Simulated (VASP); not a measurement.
```
TaS2
1.0
    3.38082     0.00000     0.00000
   -1.69041     2.92788     0.00000
    0.00000     0.00000     6.20082
Ta S
1 2
Direct
  0.00000   0.00000   0.00000
  0.66667   0.33333   0.75541
  0.33333   0.66667   0.24459
```

Calculation: r2SCAN meta-GGA, VASP's PBE PAW potentials (set 64) (plane waves; VASP 6.6.1). Run with 400 eV cut-off, 12×12×6 Γ-centred mesh, tetrahedra with Blöchl corrections, potentials Ta_pv S.

Unless said otherwise, spin-orbit coupling is left out, though it shifts the bands of the heavy elements here.

Tabulate the total density of states (states/eV per cell) against energy (eV; zero at the valence-band maximum or, without a gap, the Fermi level).

```
E (eV) | DOS (states/eV)
    -9.97 |  0.00
    -9.76 |  0.00
    -9.55 |  0.00
    -9.23 |  0.00
    -9.02 |  0.00
    -8.81 |  0.00
    -8.61 |  0.00
    -8.40 |  0.00
    -8.19 |  0.00
    -7.87 |  0.00
    -7.66 |  0.00
    -7.45 |  0.00
    -7.24 |  0.00
    -7.03 | ### 0.56
    -6.83 | ##### 0.93
    -6.51 | ####### 1.28
    -6.30 | ########## 1.86
    -6.09 | ########## 1.91
    -5.88 | ########## 1.82
    -5.67 | ############# 2.35
    -5.46 | ################### 3.61
    -5.15 | ######### 1.67
    -4.94 | ######## 1.44
    -4.73 | ########### 2.06
    -4.52 | ########################## 4.93
    -4.31 | ############################## 5.62
    -4.10 | ################### 3.63
    -3.79 | ######### 1.78
    -3.58 | ######## 1.43
    -3.37 | ########### 2.14
    -3.16 | ############# 2.35
    -2.95 | ############### 2.77
    -2.74 | ############## 2.64
    -2.42 | ############ 2.23
    -2.22 | ###### 1.20
    -2.01 | ###### 1.06
    -1.80 | ### 0.56
    -1.59 | ## 0.30
    -1.38 | # 0.22
    -1.06 | # 0.23
    -0.85 | ### 0.63
    -0.64 | ##### 0.89
    -0.43 | ##### 1.02
    -0.23 | ###### 1.16
    -0.02 | ######### 1.64
     0.30 | ####### 1.31
     0.51 | ###### 1.05
     0.72 | ###### 1.06
     0.93 | ######## 1.53
     1.14 | ######## 1.54
     1.35 | ######## 1.46
     1.66 | ######### 1.75
     1.87 | ########## 1.82
     2.08 | ######### 1.75
     2.29 | ############ 2.27
     2.50 | ######### 1.67
     2.71 | ################## 3.38
     3.02 | # 0.23
     3.23 |  0.00
     3.44 | ###### 1.13
```
Within 2 eV below the Fermi level the largest weight inside VASP's projection spheres is Ta d, then S p.

The structure comes from a computed database's TaS2 entry (P-3m1); how it stands against other phases isn't given here. It was relaxed first. The electron count is odd and the run is not spin-polarised, which forces a metal.
